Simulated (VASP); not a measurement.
Output of a VASP run:

File OSZICAR:
```
       N       E                     dE             d eps       ncg     rms          rms(c)
DAV:   1     0.248775712649E+03    0.24878E+03   -0.15352E+04  1216   0.102E+03
DAV:   2    -0.166911635905E+02   -0.26547E+03   -0.25433E+03  1080   0.326E+02
DAV:   3    -0.306817892671E+02   -0.13991E+02   -0.13638E+02  1236   0.824E+01
DAV:   4    -0.309437643493E+02   -0.26198E+00   -0.26127E+00  1124   0.104E+01
DAV:   5    -0.309468760585E+02   -0.31117E-02   -0.31109E-02  1154   0.133E+00    0.169E+01
DAV:   6    -0.319115936646E+02   -0.96472E+00   -0.36717E+01  1096   0.608E+01    0.220E+01
DAV:   7    -0.280695264008E+02    0.38421E+01   -0.14753E+01  1082   0.427E+01    0.570E+00
DAV:   8    -0.281949245637E+02   -0.12540E+00   -0.10494E+00  1096   0.549E+00    0.335E+00
DAV:   9    -0.281892194166E+02    0.57051E-02   -0.19367E-01  1118   0.368E+00    0.159E+00
DAV:  10    -0.281955981797E+02   -0.63788E-02   -0.28453E-02  1102   0.961E-01    0.900E-01
DAV:  11    -0.281983535640E+02   -0.27554E-02   -0.11023E-02  1194   0.889E-01    0.240E-01
DAV:  12    -0.281984869845E+02   -0.13342E-03   -0.12355E-03  1176   0.266E-01    0.669E-02
DAV:  13    -0.281985409439E+02   -0.53959E-04   -0.79958E-05  1102   0.586E-02    0.294E-02
DAV:  14    -0.281985496593E+02   -0.87155E-05   -0.21903E-05  1168   0.333E-02    0.262E-02
DAV:  15    -0.281985545281E+02   -0.48688E-05   -0.11700E-05  1092   0.316E-02    0.583E-03
DAV:  16    -0.281985544640E+02    0.64106E-07   -0.22458E-06   722   0.861E-03
   1 F= -.28198554E+02 E0= -.28195742E+02  d E =-.562434E-02  mag=     6.5823
```

OUTCAR:
```
------------------------ aborting loop because EDIFF is reached ----------------------------------------
  FORCE on cell =-STRESS in cart. coord.  units (eV):
  Direction    XX          YY          ZZ          XY          YZ          ZX
  --------------------------------------------------------------------------------------
  Total       -0.8570016     -0.8570013     -2.1688138      0.0000000      0.0000000      0.0000000
  in kB      -20.1002245    -20.1002182    -50.8676356      0.0000000      0.0000000      0.0000000
  external PRESSURE =     -30.3560261 kB  Pullay stress =       0.0000000 kB
  volume of cell :       68.31
      direct lattice vectors                 reciprocal lattice vectors
     1.860000000 -3.221614000  0.000000000     0.268817204 -0.155201709  0.000000000
     1.860000000  3.221614000  0.000000000     0.268817204  0.155201709  0.000000000
     0.000000000  0.000000000  5.700000000     0.000000000  0.000000000  0.175438596
 POSITION                                       TOTAL-FORCE (eV/Angst)
 -----------------------------------------------------------------------------------
      0.00000      0.00000      2.85000        -0.000000      0.000000      0.000000
      0.00000      0.00000      0.00000        -0.000000      0.000000      0.000000
      1.86000      1.07387      1.42500         0.000000      0.000000      0.000000
      1.86000     -1.07387      4.27500        -0.000000     -0.000000     -0.000000
 -----------------------------------------------------------------------------------
    total drift:                               -0.000000     -0.000000      0.000000
  FREE ENERGIE OF THE ION-ELECTRON SYSTEM (eV)
  ---------------------------------------------------
  free  energy   TOTEN  =       -28.1985544640 eV

  energy  without entropy=      -28.1929301218  energy(sigma->0) =      -28.19574229

 total charge

# of ion       s       p       d       tot
------------------------------------------
    1        0.279   6.241   5.036  11.556
    2        0.279   6.241   5.036  11.556
    3        1.228   1.510   0.048   2.786
    4        1.228   1.510   0.048   2.786
--------------------------------------------------
tot          3.015  15.504  10.166  28.685

 magnetization (x)

# of ion       s       p       d       tot
------------------------------------------
    1        0.037   0.030   3.239   3.305
    2        0.037   0.030   3.239   3.305
    3        0.012  -0.128   0.009  -0.107
    4        0.012  -0.128   0.009  -0.107
--------------------------------------------------
tot          0.098  -0.196   6.495   6.397
```
(Selected blocks of OUTCAR.)

POSCAR:
```
MnAs
1
    1.8600000000    -3.2216140000     0.0000000000
    1.8600000000     3.2216140000     0.0000000000
    0.0000000000     0.0000000000     5.7000000000
Mn As
2 2
Direct
  0.0000000000   0.0000000000   0.5000000000
  0.0000000000   0.0000000000   0.0000000000
  0.3333330000   0.6666670000   0.2500000000
  0.6666670000   0.3333330000   0.7500000000
```

**Question.** Write an INCAR and KPOINTS that could have produced this output.

**Answer.** Several could match; the one computed here: the input of the run itself, PBE GGA, plane waves, VASP's PBE PAW potentials (set 64).

File KPOINTS:
```
Regular mesh
0
G
  5 5 3
```

**INCAR**
```
LORBIT  =  11   # lm-projected
PREC  =  Accurate
LMAXMIX  =  4   # l cut-off of mixed one-centre charges
MAGMOM  =  2*3.5 2*0.0
ENCUT  =  300   # plane-wave cut-off (eV)
NELM  =  100   # most electronic steps
LREAL  =  .FALSE.   # projection in real space or not
SIGMA  =  0.05   # width (eV)
LWAVE  =  .FALSE.
LCHARG  =  .FALSE.
EDIFF  =  1E-6   # SCF stop (eV)
ISPIN  =  2   # spin-polarised
ISIF  =  2
SYSTEM  =  MnAs
GGA  =  PE   # PBE
ALGO  =  Normal
LASPH  =  .TRUE.   # aspherical one-centre terms
ISMEAR  =  0   # Gaussian
```

POTCAR, in this order: Mn_pv As (PBE.64 set). Program: vasp_std.

At this cut-off the stress carries a Pulay error, which pulls relaxed volumes low. The moments were started parallel, and other spin orders were not tried in this run.

The structure is a typed MnAs crystal (P6_3/mmc). The cell was not relaxed at this level. The k-mesh is coarse (spacing up to 0.39 per Å, 2π included), so the numbers may not be converged in it.
